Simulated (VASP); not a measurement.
Calculation: LDA (Ceperley-Alder, Perdew-Zunger), VASP's LDA PAW potentials (set 64) (plane waves; VASP).

VASP ran on this input.

**POSCAR**
```
ZrS2
1
    3.5749660000     0.0000000000     0.0000000000
   -1.7874840000     3.0960120000     0.0000000000
    0.0000000000     0.0000000000    16.9473320000
Zr S
1 2
Direct
  0.0000000000   0.0000000000   0.5000000000
  0.3333330000   0.6666670000   0.5869560000
  0.6666670000   0.3333330000   0.4130440000
```

### KPOINTS
```
Automatic
0
G
  11 11 1
0 0 0
```

INCAR:
```
SYSTEM  =  ZrS2
PREC  =  Accurate; ENCUT  =  390; LREAL  =  .FALSE.
LASPH  =  .TRUE.
EDIFF  =  1E-6; NELM  =  100; ALGO  =  Normal
LMAXMIX  =  4
ISMEAR  =  -1; SIGMA  =  0.1
ISIF  =  2
LWAVE  =  .FALSE.; LCHARG  =  .FALSE.
```

POTCAR, in this order: Zr_sv S (LDA.64 set). Program: vasp_std.

What VASP printed:

OUTCAR:
```
 ion  position               nearest neighbor table
   1  0.000  0.000  0.500-   2 2.54   3 2.54   3 2.54   2 2.54   3 2.54   2 2.54
   2  0.333  0.667  0.587-   1 2.54   1 2.54   1 2.54
   3  0.667  0.333  0.413-   1 2.54   1 2.54   1 2.54
  LATTYP: Found a hexagonal cell.
 ALAT       =     3.5749660000
 C/A-ratio  =     4.7405575326
 Subroutine PRICEL returns:
 Original cell was already a primitive cell.
 Subroutine GETGRP returns: Found 12 space group operations
The static configuration has the point symmetry D_3d.
The dynamic configuration has the point symmetry D_3d.
 Subroutine INISYM returns: Found 12 space group operations
 Subroutine IBZKPT returns following result:
 Found     16 irreducible k-points:

 Following reciprocal coordinates:
            Coordinates               Weight
  0.000000  0.000000  0.000000      1.000000
  0.090909  0.000000  0.000000      6.000000
  0.181818  0.000000  0.000000      6.000000
  0.272727  0.000000  0.000000      6.000000
  0.363636  0.000000  0.000000      6.000000
  0.454545  0.000000  0.000000      6.000000
  0.090909  0.090909  0.000000      6.000000
  0.181818  0.090909  0.000000     12.000000
  0.272727  0.090909  0.000000     12.000000
  0.363636  0.090909  0.000000     12.000000
  0.454545  0.090909  0.000000      6.000000
  0.181818  0.181818  0.000000      6.000000
  0.272727  0.181818  0.000000     12.000000
  0.363636  0.181818  0.000000     12.000000
  0.272727  0.272727  0.000000      6.000000
  0.363636  0.272727  0.000000      6.000000
   k-points           NKPTS =     16   k-points in BZ     NKDIM =     16   number of bands    NBANDS=     16
   number of dos      NEDOS =    301   number of ions     NIONS =      3
   total plane-waves  NPLWV =  64512
   dimension x,y,z NGX =    24 NGY =   24 NGZ =  112
   dimension x,y,z NGXF=    48 NGYF=   48 NGZF=  224
   ions per type =               1   2
...
```

### OSZICAR
```
       N       E                     dE             d eps       ncg     rms          rms(c)
DAV:   1     0.162088193964E+03    0.16209E+03   -0.99357E+03   608   0.965E+02
DAV:   2    -0.880148877024E+01   -0.17089E+03   -0.16847E+03   704   0.253E+02
DAV:   3    -0.248494506379E+02   -0.16048E+02   -0.15996E+02   960   0.721E+01
DAV:   4    -0.251954569385E+02   -0.34601E+00   -0.34590E+00   696   0.106E+01
DAV:   5    -0.252172695367E+02   -0.21813E-01   -0.21812E-01   864   0.186E+00    0.183E+01
DAV:   6    -0.233546130196E+02    0.18627E+01   -0.78060E+00   600   0.158E+01    0.891E+00
DAV:   7    -0.232440231875E+02    0.11059E+00   -0.76229E-01   792   0.511E+00    0.293E+00
DAV:   8    -0.232416116781E+02    0.24115E-02   -0.73522E-02   720   0.168E+00    0.764E-01
DAV:   9    -0.232393027418E+02    0.23089E-02   -0.70383E-03   776   0.641E-01    0.404E-01
DAV:  10    -0.232387744482E+02    0.52829E-03   -0.28381E-03   720   0.379E-01    0.173E-01
DAV:  11    -0.232388828545E+02   -0.10841E-03   -0.12929E-04   696   0.924E-02    0.583E-02
DAV:  12    -0.232391146439E+02   -0.23179E-03   -0.40447E-04   592   0.847E-02    0.318E-02
DAV:  13    -0.232392204218E+02   -0.10578E-03   -0.18554E-05   736   0.260E-02    0.118E-02
DAV:  14    -0.232394837158E+02   -0.26329E-03   -0.13460E-04   640   0.441E-02    0.210E-02
DAV:  15    -0.232395022942E+02   -0.18578E-04   -0.10951E-05   720   0.152E-02    0.111E-02
DAV:  16    -0.232395955262E+02   -0.93232E-04   -0.12422E-05   648   0.143E-02    0.143E-02
DAV:  17    -0.232396440736E+02   -0.48547E-04   -0.21625E-06   568   0.595E-03    0.102E-02
DAV:  18    -0.232396993630E+02   -0.55289E-04   -0.64487E-06   608   0.852E-03    0.652E-03
DAV:  19    -0.232397053839E+02   -0.60209E-05   -0.26127E-07   592   0.214E-03    0.337E-03
DAV:  20    -0.232397085232E+02   -0.31393E-05   -0.17953E-07   488   0.167E-03    0.965E-04
DAV:  21    -0.232397098226E+02   -0.12994E-05   -0.77611E-08   512   0.901E-04    0.282E-04
DAV:  22    -0.232397100159E+02   -0.19332E-06   -0.84761E-09   424   0.366E-04
   1 F= -.23239710E+02 E0= -.23238967E+02  d E =-.148685E-02
```

File OUTCAR:
```
------------------------ aborting loop because EDIFF is reached ----------------------------------------
  FORCE on cell =-STRESS in cart. coord.  units (eV):
  Direction    XX          YY          ZZ          XY          YZ          ZX
  --------------------------------------------------------------------------------------
  Total        0.2249681      0.2249682     -0.6214240     -0.0000001      0.0000000      0.0000000
  in kB        1.9215678      1.9215686     -5.3079002     -0.0000006      0.0000000      0.0000000
  external PRESSURE =      -0.4882546 kB  Pullay stress =       0.0000000 kB
  volume of cell :      187.58
      direct lattice vectors                 reciprocal lattice vectors
     3.574966000  0.000000000  0.000000000     0.279722940  0.161498172  0.000000000
    -1.787484000  3.096012000  0.000000000     0.000000000  0.322996164  0.000000000
     0.000000000  0.000000000 16.947332000     0.000000000  0.000000000  0.059006338
 POSITION                                       TOTAL-FORCE (eV/Angst)
 -----------------------------------------------------------------------------------
      0.00000      0.00000      8.47367         0.000000      0.000000      0.000000
     -0.00000      2.06401      9.94734         0.000000     -0.000000     -0.192469
      1.78748      1.03200      6.99999        -0.000000      0.000000      0.192469
 -----------------------------------------------------------------------------------
    total drift:                                0.000000      0.000000      0.000000
  FREE ENERGIE OF THE ION-ELECTRON SYSTEM (eV)
  ---------------------------------------------------
  free  energy   TOTEN  =       -23.2397100159 eV

  energy  without entropy=      -23.2382231689  energy(sigma->0) =      -23.23896659
```
(Selected blocks of OUTCAR.)

The cell holds a wide vacuum, so values per volume refer to the whole cell.

The cell is a sheet with vacuum, built from a generated structure.
